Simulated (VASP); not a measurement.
# TeAs (F-43m) in VASP: further runs

Runs on TeAs. Level: PBE. Tasks: single point, relaxation of cell and atoms.

Everything below comes from runs of VASP 6.6.1. Logs are shortened: lines on timing, memory, paths and dates and some standing lists are left out, and cuts for length are marked.

### 1 The cell of the first run

The structure is cubic, space group F-43m (No. 216). The conventional cell has a = 6.615 Å, b = 6.615 Å, c = 6.615 Å, α = 90.00°, β = 90.00°, γ = 90.00°. Within 3.8 Å of Te (site symmetry -43m) lie 4 As at 2.86 Å. Within 3.8 Å of As (site symmetry -43m) lie 4 Te at 2.86 Å.

### 2 Single point, PBE

INCAR reads:

```
  PREC = Accurate
  ENCUT = 500
  EDIFF = 1E-6
  ISMEAR = 1
  SIGMA = 0.02
  LREAL = False
  LASPH = True
  NELM = 120
  ALGO = Normal
  ISIF = 2
  LWAVE = False
  LCHARG = False
  GGA = PE
  NBANDS = 12
  GGA_COMPAT = False
```

KPOINTS reads:

```
regular mesh
0
Gamma
  7 7 7
```

POSCAR reads:

```
TeAs
1.0
    0.0000000000      3.3075861087      3.3075861087
    3.3075861087      0.0000000000      3.3075861087
    3.3075861087      3.3075861087      0.0000000000
Te As
1 1
Direct
    0.0000000000      0.0000000000      0.0000000000
    0.2500000000      0.2500000000      0.2500000000
```

Potentials or basis: VASP PAW PBE potentials, release 64 (Te, As).

On the command line:

```bash
$ cat potpaw_PBE.64/Te/POTCAR potpaw_PBE.64/As/POTCAR > POTCAR
$ mpirun -np 1 vasp_std > vasp.out
```

OUTCAR:

```text
PREC = Accurate
   ENCUT = 500
   EDIFF = 1E-6
   ISMEAR = 1
   LREAL = False
   LASPH = True
   NELM = 120
   ISIF = 2
   GGA = PE

 ion  position               nearest neighbor table
   1  0.000  0.000  0.000-   2 2.86   2 2.86   2 2.86   2 2.86
   2  0.250  0.250  0.250-   1 2.86   1 2.86   1 2.86   1 2.86

  LATTYP: Found a face centered cubic cell.
 ALAT       =     6.6151722174

  Lattice vectors:

 A1 = (   0.0000000000,   3.3075861087,   3.3075861087)
 A2 = (   3.3075861087,   0.0000000000,   3.3075861087)
 A3 = (   3.3075861087,   3.3075861087,   0.0000000000)

Analysis of symmetry for initial positions (statically):
=====================================================================
 Subroutine PRICEL returns:
 Original cell was already a primitive cell.

 Routine SETGRP: Setting up the symmetry group for a
 face centered cubic supercell.

 Subroutine GETGRP returns: Found 24 space group operations
 (whereof 24 operations were pure point group operations)
 out of a pool of 48 trial point group operations.

The static configuration has the point symmetry T_d .

Analysis of symmetry for dynamics (positions and initial velocities):
=====================================================================
 Subroutine PRICEL returns:
 Original cell was already a primitive cell.

 Routine SETGRP: Setting up the symmetry group for a
 face centered cubic supercell.

 Subroutine GETGRP returns: Found 24 space group operations
 (whereof 24 operations were pure point group operations)
 out of a pool of 48 trial point group operations.

The dynamic configuration has the point symmetry T_d .

 Subroutine INISYM returns: Found 24 space group operations
 (whereof 24 operations are pure point group operations),
 and found     1 'primitive' translations

----------------------------------------------------------------------------------------

                                     Primitive cell

  volume of cell :      72.3708

  direct lattice vectors                    reciprocal lattice vectors
     0.000000000  3.307586109  3.307586109    -0.151167644  0.151167644  0.151167644
     3.307586109  0.000000000  3.307586109     0.151167644 -0.151167644  0.151167644
     3.307586109  3.307586109  0.000000000     0.151167644  0.151167644 -0.151167644

  length of vectors
     4.677633134  4.677633134  4.677633134     0.261830040  0.261830040  0.261830040

  position of ions in fractional coordinates (direct lattice)
     0.000000000  0.000000000  0.000000000
     0.250000000  0.250000000  0.250000000

  ion indices of the primitive-cell ions
   primitive index   ion index
                 1           1
                 2           2

----------------------------------------------------------------------------------------

 KPOINTS: regular mesh

Automatic generation of k-mesh.
 Grid dimensions read from file:
 generate k-points for:    7    7    7

 Generating k-lattice:

  Cartesian coordinates                     Fractional coordinates (reciprocal lattice)
    -0.021595378  0.021595378  0.021595378     0.142857143  0.000000000  0.000000000
     0.021595378 -0.021595378  0.021595378     0.000000000  0.142857143  0.000000000
     0.021595378  0.021595378 -0.021595378     0.000000000  0.000000000  0.142857143

  Length of vectors
     0.037404291  0.037404291  0.037404291

  Shift w.r.t. Gamma in fractional coordinates (k-lattice)
     0.000000000  0.000000000  0.000000000

 Subroutine IBZKPT returns following result:
 ===========================================

 Found     20 irreducible k-points:

 Following reciprocal coordinates:
            Coordinates               Weight
  0.000000  0.000000  0.000000      1.000000
  0.142857  0.000000  0.000000      8.000000
  0.285714  0.000000  0.000000      8.000000
  0.428571  0.000000  0.000000      8.000000
  0.142857  0.142857  0.000000      6.000000
  0.285714  0.142857  0.000000     24.000000
[... 12 lines left out ...]
 -0.428571  0.428571  0.142857     24.000000
 -0.285714  0.428571  0.142857     24.000000
   k-points           NKPTS =     20   k-points in BZ     NKDIM =     20   number of bands    NBANDS=     12
   number of dos      NEDOS =    301   number of ions     NIONS =      2
   total plane-waves  NPLWV =  46656
   dimension x,y,z NGX =    36 NGY =   36 NGZ =   36
   dimension x,y,z NGXF=    72 NGYF=   72 NGZF=   72
   ions per type =               1   1
   NGX,Y,Z   is equivalent  to a cutoff of  12.79, 12.79, 12.79 a.u.
   NGXF,Y,Z  is equivalent  to a cutoff of  25.59, 25.59, 25.59 a.u.
 SYSTEM =  unknown system
   PREC   = accura    normal or accurate (medium, high low for compatibility)
   ISTART =      0    job   : 0-new  1-cont  2-samecut
   ICHARG =      2    charge: 1-file 2-atom 10-const
   ISPIN  =      1    spin polarized calculation?
   LNONCOLLINEAR =      F non collinear calculations
   LSORBIT =      F    spin-orbit coupling
   LASPH  =      T    aspherical Exc in radial PAW
   ENCUT  =  500.0 eV  36.75 Ry    6.06 a.u.   8.53  8.53  8.53*2*pi/ulx,y,z
   NELM   =    120;   NELMIN=  2; NELMDL= -5     # of ELM steps
   EDIFF  = 0.1E-05   stopping-criterion for ELM
   LREAL  =      F    real-space projection
   EDIFFG = 0.1E-04   stopping-criterion for IOM
   NSW    =      0    number of steps for IOM
   IBRION =     -1    ionic relax: 0-MD 1-quasi-New 2-CG
   NFREE  =      0    steps in history (QN), initial steepest desc. (CG)
   ISIF   =      2    stress and relaxation
   ISYM   =      2    0-nonsym 1-usesym 2-fastsym
   POTIM  = 0.5000    time-step for ionic-motion
   TEBEG  =    0.0;   TEEND  =   0.0 temperature during run
   PSTRESS=    0.0 pullay stress
   NELECT =      11.0000    total number of electrons
   NUPDOWN=      -1.0000    fix difference up-down
   EMIN   =  10.00;   EMAX   =-10.00  energy-range for DOS
   EFERMI =   0.00;   METHOD = LEGACY
   ISMEAR =     1;   SIGMA  =   0.02  broadening in eV -4-tet -1-fermi 0-gaus
   EFERMI_NEDOS =   21; number of points for ismear=-14 and -15
   IALGO  =     38    algorithm
   IMIX   =      4    mixing-type and parameters
     AMIX     =   0.40;   BMIX     =  1.00
     AMIX_MAG =   1.60;   BMIX_MAG =  1.00
  volume/ion in A,a.u.               =      36.19       244.19
  Fermi-wavevector in a.u.,A,eV,Ry     =   0.873678  1.651011 10.385499  0.763313
  Thomas-Fermi vector in A             =   1.993102
   LORBIT       =      0    0 simple, 1 ext, 2 COOP (PROOUT), +10 PAW based schemes
   GGA     = PE    functional components
   LHFCALC =     F    Hartree Fock is set to
   AEXX    =    0.0000 exact exchange contribution
   IVDW    =     0    specifies the selected vdW correction
   LEPSILON=     F    determine dielectric tensor
   LRPA    =     F    only Hartree local field effects (RPA)
 non-spin polarized calculation
 Methfessel and Paxton  Order N= 1 SIGMA  =   0.02
  energy-cutoff  :      500.00
  volume of cell :       72.37
 maximum number of plane-waves:      1862
 NGX is ok and might be reduce to    36
   NGX = 17   NGY = 17   NGZ = 17

 number of electron      11.0000000 magnetization

 Free energy of the ion-electron system (eV)
  ---------------------------------------------------
  ext. energy  EPLUGINS =         0.00000000
  ---------------------------------------------------
  free energy    TOTEN  =        -7.01877048 eV

  energy without entropy =       -7.01857805  energy(sigma->0) =       -7.01870634

 E-fermi :   3.7878     XC(G=0):  -8.1447

 val. band max:        3.7868015583   @ k =  -0.1429   0.1429   0.0000
 cond. band min:       3.8608083839   @ k =  -0.2857   0.4286   0.1429
 fundamental gap:      0.0740068255
 Fermi energy:         3.7877656746

 k-point     1 :       0.0000    0.0000    0.0000
  band No.  band energies     occupation
      1      -9.9269      2.00000
      2      -4.0745      2.00000
      3       0.7592      2.00000
      4       0.7592      2.00000
      5       0.7592      2.00000
      6       3.3375      2.00000
      7       3.3375      2.00000
      8       3.3375      2.00000
      9       7.5180      0.00000
     10      10.1869      0.00000
     11      10.1869      0.00000
     12      11.7462      0.00000

 k-point     2 :       0.1429    0.0000    0.0000
  band No.  band energies     occupation
      1      -9.7882      2.00000
      2      -4.5227      2.00000
      3       0.5733      2.00000
      4       0.5733      2.00000
      5       0.7111      2.00000
      6       3.6186      2.00000
      7       3.6186      2.00000
      8       3.6805      2.00000
      9       8.1615      0.00000
     10       9.7259      0.00000
     11       9.7259      0.00000
     12      11.2787      0.00000

 k-point     3 :       0.2857    0.0000    0.0000
  band No.  band energies     occupation
      1      -9.4088      2.00000
      2      -5.4757      2.00000
      3       0.2506      2.00000
      4       0.2506      2.00000
      5       0.4612      2.00000
      6       4.1115     -0.00000
      7       4.1115     -0.00000
      8       4.8114      0.00000
      9       9.0506      0.00000
     10       9.6334      0.00000
     11       9.6334      0.00000
     12      11.2117      0.00000
[... 226 lines left out ...]
 k-point    19 :      -0.4286    0.4286    0.1429
  band No.  band energies     occupation
      1      -8.3009      2.00000
      2      -7.1489      2.00000
      3      -1.0226      2.00000
      4      -0.8120      2.00000
      5       2.4787      2.00000
      6       3.1258      2.00000
      7       5.7807      0.00000
      8       6.1863      0.00000
      9       9.1129      0.00000
     10       9.4245      0.00000
     11      11.7301      0.00000
     12      12.5246      0.00000

 k-point    20 :      -0.2857    0.4286    0.1429
  band No.  band energies     occupation
      1      -8.1711      2.00000
      2      -7.2967      2.00000
      3      -1.2468      2.00000
      4      -0.7682      2.00000
      5       2.5827      2.00000
      6       3.8608     -0.00000
      7       5.5655      0.00000
      8       5.6961      0.00000
      9       8.5872      0.00000
     10       9.8042      0.00000
     11      11.2032      0.00000
     12      12.8659      0.00000

------------------------ aborting loop because EDIFF is reached ----------------------------------------

  FORCE on cell =-STRESS in cart. coord.  units (eV):
  Direction    XX          YY          ZZ          XY          YZ          ZX
  --------------------------------------------------------------------------------------
  -------------------------------------------------------------------------------------
  Total        0.0124142      0.0124142      0.0124142      0.0000000     -0.0000000     -0.0000000
  in kB        0.2748315      0.2748315      0.2748315      0.0000000     -0.0000000     -0.0000000
  external PRESSURE =       0.2748315 kB  Pullay stress =       0.0000000 kB

 VOLUME and BASIS-vectors are now :
 -----------------------------------------------------------------------------
  energy-cutoff  :      500.00
  volume of cell :       72.37
      direct lattice vectors                 reciprocal lattice vectors
     0.000000000  3.307586109  3.307586109    -0.151167644  0.151167644  0.151167644
     3.307586109  0.000000000  3.307586109     0.151167644 -0.151167644  0.151167644
     3.307586109  3.307586109  0.000000000     0.151167644  0.151167644 -0.151167644

 POSITION                                       TOTAL-FORCE (eV/Angst)
 -----------------------------------------------------------------------------------
      0.00000      0.00000      0.00000        -0.000000     -0.000000     -0.000000
      1.65379      1.65379      1.65379         0.000000      0.000000      0.000000
 -----------------------------------------------------------------------------------
    total drift:                               -0.000000     -0.000000     -0.000000

  FREE ENERGIE OF THE ION-ELECTRON SYSTEM (eV)
  ---------------------------------------------------
  free  energy   TOTEN  =        -7.0187704810 eV

  energy  without entropy=       -7.0185780512  energy(sigma->0) =       -7.01870634
```

Wall time 8.9 s (1 thread of AMD EPYC 9R45 (Zen 5), shared host); peak memory 0.18 GiB.

Results:

```yaml
Free_energy: -7.0188 eV
Pressure: 0.0 GPa
Band_gap_on_the_k_mesh: zero (an odd number of electrons rules out a gap without spin polarisation)
```

Caveat: spin-orbit coupling is left out, which moves the levels of the heavy elements.

### 3 Relaxation of cell and atoms, PBE

This run uses another cell than the first one, of 31.86 Å³/atom.

INCAR reads:

```
SYSTEM = TeAs
PREC = Accurate
ENCUT = 500
EDIFF = 1E-7
ISMEAR = 1
SIGMA = 0.02
LREAL = .False.
LASPH = .True.
NELM = 120
ALGO = Normal
ISIF = 3
LWAVE = .False.
LCHARG = .False.
GGA = PE
IBRION = 2
NSW = 80
EDIFFG = -0.02
GGA_COMPAT = .False.
NELMIN = 4
```

KPOINTS reads:

```
regular mesh
0
Gamma
  7 7 7
  0 0 0
```

POSCAR reads:

```
TeAs
1.0
    0.0000000000      3.1700000000      3.1700000000
    3.1700000000      0.0000000000      3.1700000000
    3.1700000000      3.1700000000      0.0000000000
Te As
1 1
Direct
    0.0000000000      0.0000000000      0.0000000000
    0.2500000000      0.2500000000      0.2500000000
```

Potentials or basis: VASP PAW PBE potentials, release 64 (Te, As).

On the command line:

```bash
$ cat potpaw_PBE.64/Te/POTCAR potpaw_PBE.64/As/POTCAR > POTCAR
$ mpirun -np 1 vasp_std > vasp.out
```

Wall time 22 s (1 thread of AMD EPYC 9R45 (Zen 5), shared host); peak memory 0.19 GiB.

It converged, with:

| Property | Result |
| --- | --- |
| Free energy | -7.0185 eV |
| Relaxed volume | 36.21 Å³/atom |
| Relaxed cell | a = 4.679 Å, b = 4.679 Å, c = 4.679 Å, α = 60.00°, β = 60.00°, γ = 60.00° |
| Space group after relaxing (to 0.1 Å) | F-43m (No. 216) |
| Energy gained by relaxing | 77.4 meV/atom |
| Ionic steps | 3 |
| Pressure after relaxing | 0.0 GPa |
| Band gap on the k mesh | zero (an odd number of electrons rules out a gap without spin polarisation) |

Step by step:
| step | energy change (eV) | largest force (eV/Å) | pressure (GPa) | volume (Å³) |
| --- | --- | --- | --- | --- |
| 1 | 0.0000 | 0.0000 | 6.36 | 63.71 |
| 2 | -0.1352 | 0.0000 | -1.54 | 76.10 |
| 3 | -0.1547 | 0.0000 | -0.01 | 72.42 |

Final structure:
```xyz
2
Lattice="0.0000 3.3084 3.3084 3.3084 0.0000 3.3084 3.3084 3.3084 0.0000" Properties=species:S:1:pos:R:3 pbc="T T T"
Te    0.0000    0.0000    0.0000
As    1.6542    1.6542    1.6542
```

Levels at points of the mesh, in eV from the Fermi level:
```
           k point  band 4  band 5  band 6  band 7  band 8  band 9
(0.00, 0.00, 0.00)   -3.03   -3.03   -0.45   -0.45   -0.45    3.73
```

Caveat: spin-orbit coupling is left out, which moves the levels of the heavy elements.

The gap in the log of VASP goes by the Fermi energy; the results here count the filled bands.